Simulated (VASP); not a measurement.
Data:

```xyz
8
Lattice="5.1817 0.0000 0.0000 0.0000 3.2298 0.0000 0.0000 0.0000 26.1876" Properties=species:S:1:pos:R:3 pbc="T T T"
Zr     1.2954     1.6149     9.4082
Zr     3.8863     3.2298     8.5449
Zr     1.2954     3.2298    12.1826
Zr     3.8863     1.6149    11.2121
Zr     1.2954     1.6149    14.9755
Zr     3.8863     3.2298    14.0051
Zr     1.2954     3.2298    17.6427
Zr     3.8863     1.6149    16.7795
```

These are PBE GGA, VASP's PBE PAW potentials (set 64) (plane waves; VASP) values and carry that method's errors. Numerical set-up: PREC = Normal, 400 eV cut-off, 6×9×1 Γ-centred mesh, first-order Methfessel-Paxton smearing of 0.10 eV, potentials Zr_sv.

Problem. What does the run give for the energy per atom (σ→0), band gap (on the k-mesh) with the smallest direct gap where there is one?

Solution. 
- band gap (on the k-mesh) = none (metal, semimetal or under 0.01 eV)
- energy per atom (σ→0) = -8.086 eV/atom

Only differences to runs with the same potentials and settings are physical.

The cell is a thin slab with vacuum, built from Zr (hcp): (100) face.
